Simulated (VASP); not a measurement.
Here is a VASP 6.6.1 calculation.

The input INCAR:

```
SYSTEM = CdHgSe2
ALGO = Fast
EDIFF = 1E-7
ENCUT = 520
GGA = PE
ISIF = 2
ISMEAR = -1
LASPH = .True.
LCHARG = .True.
LELF = .True.
LREAL = .False.
LVHAR = .True.
LWAVE = .False.
NBANDS = 26
NELM = 100
PREC = Accurate
SIGMA = 0.02
```

The input KPOINTS:

```
k-points
0
Gamma
  6 6 4
  0 0 0
```

POSCAR

```
CdHgSe2
1.0
    4.3612044677      0.0000000000      0.0000000000
    0.0000000000      4.3612044677      0.0000000000
    0.0000000000      0.0000000000      6.1407059109
Cd Se Hg
1 2 1
Direct
    0.0000000000      0.0000000000      0.0000000000
    0.0000000000      0.5000000000      0.2469547159
    0.5000000000      0.0000000000      0.7530452841
    0.5000000000      0.5000000000      0.5000000000
```

Potentials or basis: VASP PAW PBE potentials, release 64 (Cd, Se, Hg).

Launch:

```bash
$ cat potpaw_PBE.64/Cd/POTCAR potpaw_PBE.64/Se/POTCAR potpaw_PBE.64/Hg/POTCAR > POTCAR
$ mpirun -np 1 vasp_std > vasp.out
```

**Question.** Predict the pressure.

**Answer.** 1.9 GPa.

**Question.** What does it give for the largest force?

**Answer.** 0.014 eV/Å.

Forces in eV/Å, atoms in the order of the input:
```
Cd   0.000  0.000  0.000
Se   0.000  0.000 -0.014
Se   0.000  0.000  0.014
Hg   0.000  0.000  0.000
```

The run has no spin-orbit coupling, so splittings on Hg are missing.

Run time: the PBE single point behind this (4 atoms in its input) needed 70 s on one MPI rank of Intel Xeon Platinum 8259CL (Skylake/Cascade Lake). The host was shared, so the time is rough.
